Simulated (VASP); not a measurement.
# LiGeN (R3m) in VASP: notebook

The runs below take LiGeN through relaxation of cell and atoms, single point, with PBE, r2SCAN.

Program: VASP 6.6.1. These are calculated values, not measurements. Logs are shortened: lines on timing, memory, paths and dates and some standing lists are left out, and cuts for length are marked.

## (1) The crystal as given

It takes space group R3m (No. 160, trigonal). Conventional cell: a = 3.012 Å, b = 3.012 Å, c = 14.391 Å, α = 90.00°, β = 90.00°, γ = 120.00°. Li (site symmetry 3m) is surrounded by 3 N at 2.16 Å. Around Ge (site symmetry 3m) lie 3 N at 2.01 Å. N (site symmetry 3m) has 3 Ge at 2.01 Å and 3 Li at 2.16 Å as nearest neighbours.

The cell was built by a generator and needn't be a form met in nature.

## (2) Relaxation of cell and atoms, PBE

File INCAR:

```
SYSTEM = LiGeN
ALGO = Normal
EDIFF = 1E-6
EDIFFG = -0.01
ENCUT = 520
GGA = PE
IBRION = 2
ISIF = 3
ISMEAR = 0
KPAR = 2
LASPH = .TRUE.
LCHARG = .FALSE.
LREAL = .FALSE.
LWAVE = .FALSE.
NELM = 120
NSW = 90
PREC = Accurate
SIGMA = 0.03
```

File KPOINTS:

```
k-points
0
G
  10 10 10
  0 0 0
```

File POSCAR:

```
LiGeN
1.0
    1.5061150700      0.8695559400      4.7970000100
   -1.5061150700      0.8695559400      4.7970000100
    0.0000000000     -1.7391118900      4.7970000100
Li Ge N
1 1 1
Direct
    0.0031619500      0.0031619500      0.0031619500
    0.5104234300      0.5104234300      0.5104234300
    0.2472033700      0.2472033700      0.2472033700
```

Potentials or basis: VASP PAW PBE potentials, release 64 (Li_sv, Ge_d, N).

Started as:

```console
cat potpaw_PBE.64/Li_sv/POTCAR potpaw_PBE.64/Ge_d/POTCAR potpaw_PBE.64/N/POTCAR > POTCAR
mpirun -np 2 vasp_std > vasp.out
```

OUTCAR:

```text
SYSTEM = LiGeN
   EDIFF = 1E-6
   EDIFFG = -0.01
   ENCUT = 520
   GGA = PE
   IBRION = 2
   ISIF = 3
   ISMEAR = 0
   LASPH = .TRUE.
   LREAL = .FALSE.
   NELM = 120
   NSW = 90
   PREC = Accurate

 ion  position               nearest neighbor table
   1  0.003  0.003  0.003-   3 2.16   3 2.16   3 2.16
   2  0.510  0.510  0.510-   3 2.01   3 2.01   3 2.01
   3  0.247  0.247  0.247-   2 2.01   2 2.01   2 2.01   1 2.16   1 2.16   1 2.16

  LATTYP: Found a trigonal (rhomboedric) cell.
 ALAT       =     5.1025208704
 COS(alpha) =     0.8257484196

  Lattice vectors:

 A1 = (   1.5061150700,   0.8695559400,   4.7970000100)
 A2 = (  -1.5061150700,   0.8695559400,   4.7970000100)
 A3 = (   0.0000000000,  -1.7391118900,   4.7970000100)

Analysis of symmetry for initial positions (statically):
=====================================================================
 Subroutine PRICEL returns:
 Original cell was already a primitive cell.

 Routine SETGRP: Setting up the symmetry group for a
 trigonal (rhombohedral) supercell.

 Subroutine GETGRP returns: Found  6 space group operations
 (whereof  6 operations were pure point group operations)
 out of a pool of 12 trial point group operations.

The static configuration has the point symmetry C_3v.

Analysis of symmetry for dynamics (positions and initial velocities):
=====================================================================
 Subroutine PRICEL returns:
 Original cell was already a primitive cell.

 Routine SETGRP: Setting up the symmetry group for a
 trigonal (rhombohedral) supercell.

 Subroutine GETGRP returns: Found  6 space group operations
 (whereof  6 operations were pure point group operations)
 out of a pool of 12 trial point group operations.

The dynamic configuration has the point symmetry C_3v.

 Subroutine INISYM returns: Found  6 space group operations
 (whereof  6 operations are pure point group operations),
 and found     1 'primitive' translations

----------------------------------------------------------------------------------------

                                     Primitive cell

  volume of cell :      37.6944

  direct lattice vectors                    reciprocal lattice vectors
     1.506115070  0.869555940  4.797000010     0.331979946  0.191668711  0.069487874
    -1.506115070  0.869555940  4.797000010    -0.331979946  0.191668711  0.069487874
     0.000000000 -1.739111890  4.797000010     0.000000000 -0.383337422  0.069487874

  length of vectors
     5.102520870  5.102520870  5.102520873     0.389584579  0.389584579  0.389584578

  position of ions in fractional coordinates (direct lattice)
     0.003161950  0.003161950  0.003161950
     0.510423430  0.510423430  0.510423430
     0.247203370  0.247203370  0.247203370

  ion indices of the primitive-cell ions
   primitive index   ion index
                 1           1
                 2           2
                 3           3

----------------------------------------------------------------------------------------

 KPOINTS: k-points

Automatic generation of k-mesh.
 Grid dimensions read from file:
 generate k-points for:   10   10   10

 Generating k-lattice:

  Cartesian coordinates                     Fractional coordinates (reciprocal lattice)
     0.033197995  0.019166871  0.006948787     0.100000000  0.000000000  0.000000000
    -0.033197995  0.019166871  0.006948787     0.000000000  0.100000000  0.000000000
     0.000000000 -0.038333742  0.006948787     0.000000000  0.000000000  0.100000000

  Length of vectors
     0.038958458  0.038958458  0.038958458

  Shift w.r.t. Gamma in fractional coordinates (k-lattice)
     0.000000000  0.000000000  0.000000000

 Subroutine IBZKPT returns following result:
 ===========================================

 Found    116 irreducible k-points:

 Following reciprocal coordinates:
            Coordinates               Weight
  0.000000  0.000000  0.000000      1.000000
  0.100000  0.000000  0.000000      6.000000
  0.200000  0.000000  0.000000      6.000000
  0.300000 -0.000000  0.000000      6.000000
  0.400000 -0.000000  0.000000      6.000000
  0.500000 -0.000000  0.000000      3.000000
[... 16 lines left out ...]
  0.300000  0.300000  0.000000      6.000000
  0.400000  0.300000  0.000000     12.000000
 [... further k-points ...]
   k-points           NKPTS =    116   k-points in BZ     NKDIM =    116   number of bands    NBANDS=     15
   number of dos      NEDOS =    301   number of ions     NIONS =      3
   total plane-waves  NPLWV =  64000
   dimension x,y,z NGX =    40 NGY =   40 NGZ =   40
   dimension x,y,z NGXF=    80 NGYF=   80 NGZF=   80
   ions per type =               1   1   1
   NGX,Y,Z   is equivalent  to a cutoff of  13.03, 13.03, 13.03 a.u.
   NGXF,Y,Z  is equivalent  to a cutoff of  26.06, 26.06, 26.06 a.u.
 SYSTEM =  LiGeN
   PREC   = accura    normal or accurate (medium, high low for compatibility)
   ISTART =      0    job   : 0-new  1-cont  2-samecut
   ICHARG =      2    charge: 1-file 2-atom 10-const
   ISPIN  =      1    spin polarized calculation?
   LNONCOLLINEAR =      F non collinear calculations
   LSORBIT =      F    spin-orbit coupling
   LASPH  =      T    aspherical Exc in radial PAW
   ENCUT  =  520.0 eV  38.22 Ry    6.18 a.u.   9.49  9.49  9.49*2*pi/ulx,y,z
   NELM   =    120;   NELMIN=  2; NELMDL= -5     # of ELM steps
   EDIFF  = 0.1E-05   stopping-criterion for ELM
   LREAL  =      F    real-space projection
   EDIFFG = -.1E-01   stopping-criterion for IOM
   NSW    =     90    number of steps for IOM
   IBRION =      2    ionic relax: 0-MD 1-quasi-New 2-CG
   NFREE  =      1    steps in history (QN), initial steepest desc. (CG)
   ISIF   =      3    stress and relaxation
   ISYM   =      2    0-nonsym 1-usesym 2-fastsym
   POTIM  = 0.5000    time-step for ionic-motion
   TEBEG  =    0.0;   TEEND  =   0.0 temperature during run
   PSTRESS=    0.0 pullay stress
   NELECT =      22.0000    total number of electrons
   NUPDOWN=      -1.0000    fix difference up-down
   EMIN   =  10.00;   EMAX   =-10.00  energy-range for DOS
   EFERMI =   0.00;   METHOD = LEGACY
   ISMEAR =     0;   SIGMA  =   0.03  broadening in eV -4-tet -1-fermi 0-gaus
   EFERMI_NEDOS =   21; number of points for ismear=-14 and -15
   IALGO  =     38    algorithm
   IMIX   =      4    mixing-type and parameters
     AMIX     =   0.40;   BMIX     =  1.00
     AMIX_MAG =   1.60;   BMIX_MAG =  1.00
  volume/ion in A,a.u.               =      12.56        84.79
  Fermi-wavevector in a.u.,A,eV,Ry     =   1.368118  2.585368 25.466656  1.871746
  Thomas-Fermi vector in A             =   2.494110
   LORBIT       =      0    0 simple, 1 ext, 2 COOP (PROOUT), +10 PAW based schemes
   GGA     = PE    functional components
   LHFCALC =     F    Hartree Fock is set to
   AEXX    =    0.0000 exact exchange contribution
   IVDW    =     0    specifies the selected vdW correction
   LEPSILON=     F    determine dielectric tensor
   LRPA    =     F    only Hartree local field effects (RPA)
 conjugate gradient relaxation of ions
 non-spin polarized calculation
 Gauss-broadening in eV      SIGMA  =   0.03
  energy-cutoff  :      520.00
  volume of cell :       37.69
 maximum number of plane-waves:      1035
 NGX is ok and might be reduce to    40
   NGX = 19   NGY = 19   NGZ = 19

--------------------------------------- Ionic step        1  -------------------------------------------

 number of electron      22.0000001 magnetization

 Free energy of the ion-electron system (eV)
  ---------------------------------------------------
  ext. energy  EPLUGINS =         0.00000000
  ---------------------------------------------------
  free energy    TOTEN  =       -15.61503354 eV

  energy without entropy =      -15.61503354  energy(sigma->0) =      -15.61503354

------------------------ aborting loop because EDIFF is reached ----------------------------------------

  FORCE on cell =-STRESS in cart. coord.  units (eV):
  Direction    XX          YY          ZZ          XY          YZ          ZX
  --------------------------------------------------------------------------------------
  -------------------------------------------------------------------------------------
  Total       -0.0955043     -0.0955043      0.1246894      0.0000000     -0.0000000      0.0000000
  in kB       -4.0593545     -4.0593546      5.2998467      0.0000000     -0.0000000      0.0000000
  external PRESSURE =      -0.9396208 kB  Pullay stress =       0.0000000 kB
[... 281 lines left out ...]
  energy  without entropy=      -15.6155877195  energy(sigma->0) =      -15.61558772

--------------------------------------- Ionic step        9  -------------------------------------------

 number of electron      21.9999998 magnetization

 Free energy of the ion-electron system (eV)
  ---------------------------------------------------
  ext. energy  EPLUGINS =         0.00000000
  ---------------------------------------------------
  free energy    TOTEN  =       -15.61561321 eV

  energy without entropy =      -15.61561321  energy(sigma->0) =      -15.61561321

 E-fermi :   4.7445     XC(G=0): -10.2800

 val. band max:        4.5229091721   @ k =  -0.3000   0.5000   0.3000
 cond. band min:       6.0853928050   @ k =  -0.4000  -0.4000   0.1000
 fundamental gap:      1.5624836329
 Fermi energy:         4.7445343903

 k-point     1 :       0.0000    0.0000    0.0000
  band No.  band energies     occupation
      1     -40.8528      2.00000
      2     -19.4969      2.00000
      3     -19.4969      2.00000
      4     -19.3896      2.00000
      5     -19.3547      2.00000
      6     -19.3547      2.00000
      7     -11.9569      2.00000
      8      -2.5214      2.00000
      9       2.0537      2.00000
     10       3.4355      2.00000
     11       3.4355      2.00000
     12       7.9694      0.00000
     13      11.6175      0.00000
     14      12.7950      0.00000
     15      12.7950      0.00000
[... 397 lines left out ...]
 k-point    24 :       0.4000    0.3000    0.0000
  band No.  band energies     occupation
      1     -40.8394      2.00000
      2     -19.5410      2.00000
      3     -19.4286      2.00000
      4     -19.4085      2.00000
      5     -19.3678      2.00000
      6     -19.3263      2.00000
      7     -10.1126      2.00000
      8      -2.8372      2.00000
      9      -0.0048      2.00000
     10       1.5554      2.00000
     11       3.6905      2.00000
     12       7.1569      0.00000
     13      10.2788      0.00000
     14      11.3985      0.00000
     15      12.2196      0.00000

 [... further k-points ...]

------------------------ aborting loop because EDIFF is reached ----------------------------------------

  FORCE on cell =-STRESS in cart. coord.  units (eV):
  Direction    XX          YY          ZZ          XY          YZ          ZX
  --------------------------------------------------------------------------------------
  -------------------------------------------------------------------------------------
  Total       -0.0021327     -0.0021327     -0.0021195      0.0000000      0.0000000      0.0000000
  in kB       -0.0904099     -0.0904099     -0.0898498      0.0000000      0.0000000      0.0000000
  external PRESSURE =      -0.0902232 kB  Pullay stress =       0.0000000 kB
[... 18 lines left out ...]
  FREE ENERGIE OF THE ION-ELECTRON SYSTEM (eV)
  ---------------------------------------------------
  free  energy   TOTEN  =       -15.6156132074 eV

  energy  without entropy=      -15.6156132074  energy(sigma->0) =      -15.61561321

 reached required accuracy - stopping structural energy minimisation
```

It took 2.6 min on 2 MPI ranks of Intel Xeon Platinum 8488C (Sapphire Rapids), shared host; peak memory 0.28 GiB.

These settings aren't checked as converged: the numbers below hold their error.

What came out:

```
Free energy                            : -15.6156 eV
Relaxed volume                         : 12.60 Å³/atom
Relaxed cell                           : a = 5.126 Å, b = 5.126 Å, c = 5.126 Å, α = 34.13°, β = 34.13°, γ = 34.13°
Space group after relaxing (to 0.05 Å) : R3m (No. 160)
Energy gained by relaxing              : 0.2 meV/atom
Ionic steps                            : 9
Largest force after relaxing           : 0.007 eV/Å
Band gap on the k mesh                 : 1.56 eV, indirect (least direct gap 2.39 eV)
```

Caveat: the cutoff is under 1.25 times the usual one of these potentials, so pressure, stress and relaxed cells hold a basis-set (Pulay) error.

(Part 1 of 2 ends here.)
